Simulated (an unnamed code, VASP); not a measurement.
**Cross-check of HfTe2 between VASP and the unnamed code**

One calculation is typed for both programs; each brings its own data sets. How far apart do they land? The cell is taken from a series of runs on this material, whose earlier steps may have relaxed, scaled, displaced or heated it; both programs get it as it stands.

Calculated with the unnamed code; plane waves, with VASP 6.6.1 beside it; PBEsol.

**1. Starting point**

The cell holds 3 atoms: 1 Hf and 2 Te. Cell: a = 3.880 Å, b = 3.793 Å, c = 30.424 Å, α = 90.0°, β = 90.0°, γ = 120.8°. Vacuum lies along c.

**2. VASP: zone-centre phonons, PBEsol**

Second derivatives magnify differences that forces hide, and they need a tight electronic threshold.

Lines of VASP's logs that name or quote its potential files are left out.

The input, INCAR:

```
SYSTEM = HfTe2
PREC = Accurate
ENCUT = 500
EDIFF = 1E-08
NELM = 120
ISMEAR = 1
SIGMA = 0.2
LREAL = .FALSE.
ALGO = Normal
GGA = PS
NBANDS = 17
LASPH = .TRUE.
LORBIT = 11
LWAVE = .FALSE.
LCHARG = .FALSE.
ISIF = 2
IBRION = 8
GGA_COMPAT = .FALSE.
NELMDL = -8
KPAR = 2
```

The input, POSCAR:

```
HfTe2
1.0
    3.8802843735      0.0000000000      0.0000000000
   -1.9401421868      3.2596120961      0.0000000000
    0.0000000000      0.0000000000     30.4240000000
Hf Te
1 2
Direct
    0.0000000000      0.0000000000      0.3286878780
    0.3365814042      0.6731628084      0.3880756455
    0.6634185958      0.3268371916      0.2693001105
```

The input, KPOINTS:

```
Automatic mesh
0
Gamma
12 12 1
0 0 0
```

Potentials, in the order of the species: Hf_pv and Te (PBE family, release 64).

Started as:

```
> mpirun -np 2 vasp_std
```

Numbers of over 12 decimals in the logs are rounded to 6 here.

Output:

```text
[banner, memory and clock lines left out]
running    2 mpi-ranks, on    1 nodes
 distrk:  each k-point on    1 cores,    2 groups
 distr:  one band on    1 cores,    1 groups

 POSCAR found type information on POSCAR HfTe
 POSCAR found :  2 types and       3 ions
|                                                                             |
|               ----> ADVICE to this user running VASP <----                  |
|                                                                             |
|     You enforced a specific xc type in the INCAR file but a different       |
|     [... a line on the potential file left out ...]
|     I HOPE YOU KNOW WHAT YOU ARE DOING!                                     |
|                                                                             |

 LDA part: xc-table for (Slater+PW92), standard interpolation
 POSCAR, INCAR and KPOINTS ok, starting setup
 FFT: planning ... GRIDC
 FFT: planning ... GRID_SOFT
 FFT: planning ... GRID
 WAVECAR not read
 entering main loop
       N       E                     dE             d eps       ncg     rms          rms(c)
DAV:   1     0.939561647314E+02    0.93956E+02   -0.85603E+03  1814   0.865E+02
DAV:   2    -0.113607644473E+02   -0.10532E+03   -0.10308E+03  1909   0.152E+02
DAV:   3    -0.204593629572E+02   -0.90986E+01   -0.90626E+01  2146   0.442E+01
DAV:   4    -0.206938815900E+02   -0.23452E+00   -0.23426E+00  2417   0.785E+00
DAV:   5    -0.206965440581E+02   -0.26625E-02   -0.26620E-02  2322   0.873E-01
DAV:   6    -0.206966186190E+02   -0.74561E-04   -0.74559E-04  2418   0.102E-01
DAV:   7    -0.206966200318E+02   -0.14128E-05   -0.14127E-05  2356   0.151E-02
DAV:   8    -0.206966200716E+02   -0.39825E-07   -0.39889E-07  2417   0.194E-03    0.461E+01
DAV:   9    -0.199909808735E+02    0.70564E+00   -0.22609E+00  1663   0.656E+00    0.316E+01
DAV:  10    -0.199116663879E+02    0.79314E-01   -0.14949E+00  1875   0.621E+00    0.835E+00
DAV:  11    -0.198495318327E+02    0.62135E-01   -0.30637E-01  1801   0.259E+00    0.867E-01
DAV:  12    -0.198481029958E+02    0.14288E-02   -0.24485E-02  2123   0.787E-01    0.969E-01
DAV:  13    -0.198471573741E+02    0.94562E-03   -0.59319E-03  2085   0.377E-01    0.302E-01
DAV:  14    -0.198473098036E+02   -0.15243E-03   -0.67041E-04  1834   0.128E-01    0.217E-01
[...]
DAV:  23    -0.198480398821E+02   -0.86794E-05   -0.20529E-07  1743   0.104E-03    0.844E-04
DAV:  24    -0.198480452824E+02   -0.54003E-05   -0.18183E-07  1792   0.861E-04    0.362E-04
DAV:  25    -0.198480475740E+02   -0.22916E-05   -0.41078E-08  1819   0.489E-04    0.242E-04
DAV:  26    -0.198480481492E+02   -0.57522E-06   -0.44195E-09  1609   0.180E-04    0.142E-04
DAV:  27    -0.198480483693E+02   -0.22008E-06   -0.60631E-10  1511   0.101E-04    0.883E-05
DAV:  28    -0.198480484156E+02   -0.46314E-07    0.39493E-10  1487   0.442E-05    0.203E-05
DAV:  29    -0.198480484372E+02   -0.21590E-07    0.53359E-10  1294   0.266E-05    0.136E-05
DAV:  30    -0.198480484428E+02   -0.56139E-08    0.58628E-10  1264   0.152E-05
   1 F= -.19848048E+02 E0= -.19848098E+02  d E =0.147724E-03
 Linear response reoptimize wavefunctions to high precision
DAV:   1    -0.198480484442E+02   -0.14011E-08    0.60528E-10  1360   0.753E-06
DAV:   2    -0.198480484442E+02    0.18190E-10    0.61629E-10   935   0.335E-06
 Linear response DOF=           6
 Linear response progress:
  Degree of freedom:   1/  6
       N       E                     dE             d eps       ncg     rms          rms(c)
RMM:   1    -0.214551969362E+00   -0.21455E+00    0.48211E+00  1607   0.132E+01
RMM:   2    -0.223373810795E+00   -0.88218E-02   -0.40053E-02  2245   0.126E+00    0.428E-01
RMM:   3    -0.223016769292E+00    0.35704E-03   -0.22223E-03  3139   0.227E-01    0.133E-01
RMM:   4    -0.222732896798E+00    0.28387E-03   -0.19433E-04  3169   0.671E-02    0.113E-01
RMM:   5    -0.222415484627E+00    0.31741E-03   -0.43965E-05  2946   0.407E-02    0.115E-02
RMM:   6    -0.222377555073E+00    0.37930E-04   -0.51784E-06  3378   0.127E-02    0.230E-03
RMM:   7    -0.222382884748E+00   -0.53297E-05   -0.10177E-06  3056   0.426E-03    0.339E-03
[...]
RMM:   9    -0.222381520884E+00    0.70658E-06    0.14048E-06  3330   0.596E-04    0.849E-04
RMM:  10    -0.222381347648E+00    0.17324E-06    0.13548E-06  3400   0.242E-04    0.289E-04
RMM:  11    -0.222381339907E+00    0.77414E-08    0.74823E-07  3566   0.113E-04    0.220E-04
RMM:  12    -0.222381320217E+00    0.19690E-07    0.55672E-07  3549   0.619E-05    0.219E-04
RMM:  13    -0.222381415361E+00   -0.95143E-07    0.31521E-07  3369   0.426E-05    0.109E-04
RMM:  14    -0.222380981923E+00    0.43344E-06    0.20113E-07  3211   0.549E-05    0.216E-04
RMM:  15    -0.222381049648E+00   -0.67725E-07    0.10110E-07  3274   0.231E-05    0.111E-04
RMM:  16    -0.222381154398E+00   -0.10475E-06    0.47417E-08  3265   0.195E-05    0.109E-05
RMM:  17    -0.222381167785E+00   -0.13387E-07    0.47973E-08  3436   0.103E-05    0.584E-06
RMM:  18    -0.222381153775E+00    0.14011E-07    0.24544E-08  2716   0.770E-06    0.664E-06
RMM:  19    -0.222381150300E+00    0.34747E-08    0.19043E-08  2286   0.620E-06    0.198E-06
 first order change of Fermi-energy   0.99689E-03
 force on displaced ion       1 direction 1 :  -4.112   0.000   0.000
 Linear response progress:
[...]
RMM:   5    -0.268053916214E+00    0.38311E-03   -0.98661E-05  2992   0.528E-02    0.256E-02
RMM:   6    -0.268008610569E+00    0.45306E-04   -0.22786E-05  3340   0.197E-02    0.874E-03
RMM:   7    -0.268017502823E+00   -0.88923E-05   -0.56617E-06  3321   0.778E-03    0.568E-03
RMM:   8    -0.268030170511E+00   -0.12668E-04    0.23282E-05  3285   0.554E-03    0.232E-03
RMM:   9    -0.268028133996E+00    0.20365E-05    0.22212E-05  3188   0.276E-03    0.111E-03
RMM:  10    -0.268027141693E+00    0.99230E-06    0.18427E-05  3081   0.199E-03    0.762E-04
RMM:  11    -0.268027786912E+00   -0.64522E-06    0.93732E-06  3427   0.100E-03    0.426E-04
RMM:  12    -0.268027463341E+00    0.32357E-06    0.71274E-06  3065   0.625E-04    0.228E-04
RMM:  13    -0.268026567698E+00    0.89564E-06    0.43470E-06  2995   0.580E-04    0.365E-04
RMM:  14    -0.268026728501E+00   -0.16080E-06    0.24927E-06  3116   0.298E-04    0.207E-04
RMM:  15    -0.268026714055E+00    0.14446E-07    0.14875E-06  3125   0.216E-04    0.719E-05
RMM:  16    -0.268026808443E+00   -0.94388E-07    0.10507E-06  3161   0.157E-04    0.101E-04
RMM:  17    -0.268026829243E+00   -0.20800E-07    0.69093E-07  3198   0.101E-04    0.103E-04
RMM:  18    -0.268026794228E+00    0.35015E-07    0.39650E-07  3190   0.688E-05    0.594E-05
RMM:  19    -0.268026717833E+00    0.76395E-07    0.23932E-07  3271   0.454E-05    0.440E-05
RMM:  20    -0.268026710986E+00    0.68468E-08    0.12202E-07  3156   0.267E-05    0.158E-05
RMM:  21    -0.268026710444E+00    0.54177E-09    0.88768E-08  3096   0.184E-05    0.100E-05
 first order change of Fermi-energy  -0.21942E-03
 force on displaced ion       1 direction 3 :   0.000  -0.477 -13.388
 Linear response progress:
  Degree of freedom:   4/  6
       N       E                     dE             d eps       ncg     rms          rms(c)
RMM:   1    -0.422979400064E-01   -0.42298E-01    0.44623E-02  6129   0.102E+00
RMM:   2    -0.429894602006E-01   -0.69152E-03   -0.22336E-03  4752   0.248E-01    0.277E-01
RMM:   3    -0.430878025101E-01   -0.98342E-04   -0.27430E-04  4439   0.898E-02    0.172E-01
RMM:   4    -0.432723177807E-01   -0.18452E-03   -0.87739E-05  4423   0.514E-02    0.123E-02
RMM:   5    -0.432592451826E-01    0.13073E-04   -0.57276E-06  4669   0.135E-02    0.710E-03
RMM:   6    -0.432458486380E-01    0.13397E-04   -0.90099E-07  4654   0.530E-03    0.293E-03
RMM:   7    -0.432450566400E-01    0.79200E-06   -0.77323E-08  4872   0.152E-03    0.204E-03
RMM:   8    -0.432438302563E-01    0.12264E-05   -0.79889E-09  4721   0.528E-04    0.638E-04
RMM:   9    -0.432441123795E-01   -0.28212E-06    0.31841E-09  4910   0.186E-04    0.346E-04
RMM:  10    -0.432441402144E-01   -0.27835E-07    0.45755E-09  4826   0.732E-05    0.734E-05
RMM:  11    -0.432441250637E-01    0.15151E-07    0.12184E-09  4995   0.254E-05    0.290E-05
RMM:  12    -0.432440980455E-01    0.27018E-07   -0.41072E-09  4593   0.113E-05    0.379E-06
RMM:  13    -0.432440941614E-01    0.38841E-08   -0.72607E-09  4940   0.540E-06    0.102E-06
 first order change of Fermi-energy  -0.51491E-03
 force on displaced ion       2 direction 1 :  -3.402   0.002  -0.000
 Linear response progress:
  Degree of freedom:   5/  6
       N       E                     dE             d eps       ncg     rms          rms(c)
RMM:   1    -0.416698146457E-01   -0.41670E-01    0.42157E-02  3559   0.101E+00
RMM:   2    -0.423449828936E-01   -0.67517E-03   -0.21096E-03  2736   0.240E-01    0.270E-01
RMM:   3    -0.424390762297E-01   -0.94093E-04   -0.25353E-04  2589   0.862E-02    0.168E-01
RMM:   4    -0.426187712289E-01   -0.17969E-03   -0.81785E-05  2556   0.499E-02    0.113E-02
RMM:   5    -0.426049189225E-01    0.13852E-04   -0.52330E-06  2696   0.132E-02    0.692E-03
RMM:   6    -0.425917916414E-01    0.13127E-04   -0.94446E-07  2701   0.530E-03    0.301E-03
RMM:   7    -0.425915741695E-01    0.21747E-06   -0.73418E-08  2827   0.147E-03    0.218E-03
RMM:   8    -0.425902584688E-01    0.13157E-05   -0.13955E-08  2738   0.583E-04    0.640E-04
RMM:   9    -0.425903142951E-01   -0.55826E-07   -0.24118E-08  2827   0.191E-04    0.269E-04
RMM:  10    -0.425904775254E-01   -0.16323E-06    0.88082E-09  2713   0.929E-05    0.922E-05
RMM:  11    -0.425904507250E-01    0.26800E-07    0.26505E-09  2744   0.339E-05    0.210E-05
RMM:  12    -0.425904286303E-01    0.22095E-07    0.21676E-08  2680   0.167E-05    0.571E-06
RMM:  13    -0.425904187534E-01    0.98769E-08   -0.33612E-09  2671   0.156E-05    0.101E-05
 first order change of Fermi-energy   0.14254E-01
 force on displaced ion       2 direction 2 :   0.000  -3.314  -0.209
 Linear response progress:
  Degree of freedom:   6/  6
       N       E                     dE             d eps       ncg     rms          rms(c)
RMM:   1    -0.796206718129E-01   -0.79621E-01    0.69690E-02  3544   0.110E+00
RMM:   2    -0.796821392341E-01   -0.61467E-04   -0.26446E-03  2791   0.267E-01    0.469E-01
RMM:   3    -0.795985047870E-01    0.83634E-04   -0.44548E-04  2550   0.106E-01    0.260E-01
RMM:   4    -0.796308098487E-01   -0.32305E-04   -0.92677E-05  2601   0.475E-02    0.670E-02
RMM:   5    -0.796363807723E-01   -0.55709E-05   -0.18102E-05  2526   0.210E-02    0.136E-02
RMM:   6    -0.796237413161E-01    0.12639E-04   -0.17773E-06  2660   0.731E-03    0.791E-03
RMM:   7    -0.796176169985E-01    0.61243E-05   -0.36411E-07  2748   0.325E-03    0.270E-03
RMM:   8    -0.796212194441E-01   -0.36024E-05   -0.10130E-07  2653   0.142E-03    0.238E-03
RMM:   9    -0.796221473307E-01   -0.92789E-06   -0.23035E-08  2758   0.557E-04    0.889E-04
RMM:  10    -0.796226317011E-01   -0.48437E-06   -0.86295E-09  2672   0.258E-04    0.418E-04
RMM:  11    -0.796237076149E-01   -0.10759E-05   -0.14896E-08  2677   0.253E-04    0.222E-04
RMM:  12    -0.796238744151E-01   -0.16680E-06   -0.33873E-09  2824   0.105E-04    0.109E-04
RMM:  13    -0.796246111195E-01   -0.73670E-06   -0.21905E-08  2835   0.281E-04    0.166E-04
RMM:  14    -0.796246284302E-01   -0.17311E-07   -0.65918E-09  2731   0.497E-05    0.760E-05
RMM:  15    -0.796247297599E-01   -0.10133E-06   -0.15339E-08  2857   0.643E-05    0.159E-05
RMM:  16    -0.796247562756E-01   -0.26516E-07   -0.16184E-08  2875   0.442E-05    0.424E-05
RMM:  17    -0.796247307333E-01    0.25542E-07   -0.44713E-09  2764   0.321E-05    0.144E-05
RMM:  18    -0.796247285594E-01    0.21739E-08    0.16400E-09  2641   0.143E-05    0.504E-06
 first order change of Fermi-energy   0.14498E+00
 force on displaced ion       2 direction 3 :   0.000  -0.199  -8.309
 Linear response finished
```

From OUTCAR (step 2):

```text
ion  position               nearest neighbor table
   1  0.000  0.000  0.329-   3 2.84   2 2.84   3 2.86   2 2.86   3 2.86   2 2.86
   2  0.337  0.673  0.388-   1 2.84   1 2.86   1 2.86
   3  0.663  0.327  0.269-   1 2.84   1 2.86   1 2.86

  LATTYP: Found a base centered orthorhombic cell.
 ALAT       =     3.8802843735
 B/A-ratio  =     1.6800892833
 C/A-ratio  =     7.8406624545

 Subroutine GETGRP returns: Found  4 space group operations
 (whereof  2 operations were pure point group operations)

The static configuration has the point symmetry C_1h.
 The point group associated with its full space group is C_2h.

 Found     43 irreducible k-points:

   k-points           NKPTS =     43   k-points in BZ     NKDIM =     43   number of bands    NBANDS=     17

   dimension x,y,z NGX =    28 NGY =   28 NGZ =  224
   dimension x,y,z NGXF=    56 NGYF=   56 NGZF=  448

   ENCUT  =  500.0 eV  36.75 Ry    6.06 a.u.   7.07  6.92 55.47*2*pi/ulx,y,z

   NELECT =      22.0000    total number of electrons

 k-points in reciprocal lattice and weights: Automatic mesh
   0.00000000  0.00000000  0.00000000       0.007
   0.08333333 -0.00000000  0.00000000       0.028
   0.16666667  0.00000000  0.00000000       0.028
   0.25000000 -0.00000000  0.00000000       0.028
   0.33333333  0.00000000  0.00000000       0.028
   0.41666667 -0.00000000  0.00000000       0.028
   0.50000000 -0.00000000  0.00000000       0.014
   0.00000000  0.08333333  0.00000000       0.014
   0.08333333  0.08333333  0.00000000       0.028
[...]
0.16666667  0.41666667  0.00000000       0.014
   0.00000000  0.50000000  0.00000000       0.007

 average (electrostatic) potential at core
       1 -45.1118       2 -96.1248       3 -96.1248

  Total        0.2268483      1.2629074     -0.0391042     -0.0000000     -0.0000930      0.0000000
  in kB        0.9444966      5.2581903     -0.1628127     -0.0000000     -0.0003873      0.0000000
  external PRESSURE =       2.0132914 kB  Pullay stress =       0.0000000 kB

  energy-cutoff  :      500.00
  volume of cell :      384.81
      direct lattice vectors                 reciprocal lattice vectors
     3.880284373  0.000000000  0.000000000     0.257713070  0.153392485  0.000000000
    -1.940142187  3.259612096  0.000000000     0.000000000  0.306784970  0.000000000
     0.000000000  0.000000000 30.424000000     0.000000000  0.000000000  0.032868788

 POSITION                                       TOTAL-FORCE (eV/Angst)
 -----------------------------------------------------------------------------------
      0.00000      0.00000     10.00000         0.000000      0.000000     -0.000000
     -0.00000      2.19425     11.80681        -0.000000      0.000134     -0.008863
      1.94014      1.06536      8.19319         0.000000     -0.000134      0.008863
 -----------------------------------------------------------------------------------
    total drift:                                0.000000     -0.000000     -0.000000

 Eigenvectors and eigenvalues of the dynamical matrix
 ----------------------------------------------------

   1 f  =    5.586598 THz    35.101628 2PiTHz  186.348836 cm-1    23.104301 meV
             X         Y         Z           dx          dy          dz
      0.000000  0.000000 10.000000     0.000000   -0.038442   -0.766124
     -0.000000  2.194250 11.806813    -0.000000    0.023073    0.453051
      1.940142  1.065362  8.193187    -0.000000    0.023073    0.453051

   2 f  =    4.361031 THz    27.401165 2PiTHz  145.468332 cm-1    18.035766 meV
             X         Y         Z           dx          dy          dz
      0.000000  0.000000 10.000000     0.000000   -0.000000    0.000000
     -0.000000  2.194250 11.806813    -0.000000    0.022129    0.706760
      1.940142  1.065362  8.193187     0.000000   -0.022129   -0.706760

   3 f  =    3.093813 THz    19.438997 2PiTHz  103.198477 cm-1    12.794975 meV
             X         Y         Z           dx          dy          dz
      0.000000  0.000000 10.000000    -0.766996    0.000000   -0.000000
     -0.000000  2.194250 11.806813     0.453716   -0.000000    0.000000
      1.940142  1.065362  8.193187     0.453716   -0.000000    0.000000

   4 f  =    3.014998 THz    18.943793 2PiTHz  100.569519 cm-1    12.469026 meV
             X         Y         Z           dx          dy          dz
      0.000000  0.000000 10.000000     0.000000    0.000000   -0.000000
     -0.000000  2.194250 11.806813    -0.707107    0.000000   -0.000000
      1.940142  1.065362  8.193187     0.707107   -0.000000    0.000000

   5 f  =    2.993715 THz    18.810064 2PiTHz   99.859572 cm-1    12.381003 meV
             X         Y         Z           dx          dy          dz
      0.000000  0.000000 10.000000     0.000000    0.765203   -0.038725
     -0.000000  2.194250 11.806813    -0.000000   -0.453829    0.022834
      1.940142  1.065362  8.193187    -0.000000   -0.453829    0.022834

   6 f  =    2.993040 THz    18.805824 2PiTHz   99.837065 cm-1    12.378213 meV
             X         Y         Z           dx          dy          dz
      0.000000  0.000000 10.000000     0.000000   -0.000000    0.000000
     -0.000000  2.194250 11.806813    -0.000000   -0.706760    0.022129
      1.940142  1.065362  8.193187     0.000000    0.706760   -0.022129

   7 f/i=    0.000112 THz     0.000704 2PiTHz    0.003738 cm-1     0.000463 meV
             X         Y         Z           dx          dy          dz
      0.000000  0.000000 10.000000     0.000000    0.024912   -0.641032
     -0.000000  2.194250 11.806813     0.000000    0.021080   -0.542019
      1.940142  1.065362  8.193187     0.000000    0.021080   -0.542019

   8 f/i=    0.000488 THz     0.003068 2PiTHz    0.016287 cm-1     0.002019 meV
             X         Y         Z           dx          dy          dz
      0.000000  0.000000 10.000000     0.641651   -0.000000    0.000000
     -0.000000  2.194250 11.806813     0.542348   -0.000000    0.000000
      1.940142  1.065362  8.193187     0.542348   -0.000000    0.000000

   9 f/i=    0.004756 THz     0.029882 2PiTHz    0.158640 cm-1     0.019669 meV
             X         Y         Z           dx          dy          dz
      0.000000  0.000000 10.000000     0.000000   -0.642157   -0.025151
     -0.000000  2.194250 11.806813     0.000000   -0.541352   -0.020939
      1.940142  1.065362  8.193187     0.000000   -0.541352   -0.020939

 ELASTIC MODULI CONTR FROM IONIC RELAXATION (kBar)
 Direction    XX          YY          ZZ          XY          YZ          ZX
 --------------------------------------------------------------------------------
 XX         -76.3623    -43.4905   -126.9586      0.0000     44.6209     -0.0000
 YY         -43.4905    -88.0270   -133.4446      0.0000    -56.2594      0.0000
 ZZ        -126.9586   -133.4446   -270.1685      0.0000     -4.7496      0.0000
 XY           0.0000      0.0000      0.0000    -18.9012      0.0000     47.1707
 YZ          44.6209    -56.2594     -4.7496      0.0000   -131.5202      0.0000
 ZX          -0.0000      0.0000      0.0000     47.1707      0.0000   -117.7209
 --------------------------------------------------------------------------------
```

(Part 1 of 2 ends here.)

[Lines on the potential files, build, host, timing and source positions are cut from VASP's logs without a mark.]

[Logs are printed without paths, hosts, clocks, repeated set-up lines and the standing remarks that a program may print on its own settings, such as how far it seeks lower states.]

[Hosts, paths, dates, database ids (printed as entryN), source tags and the programs' standing remarks are cut or masked in the printed files.]

[VASP runs that did not converge can be left out without a line of their own.]
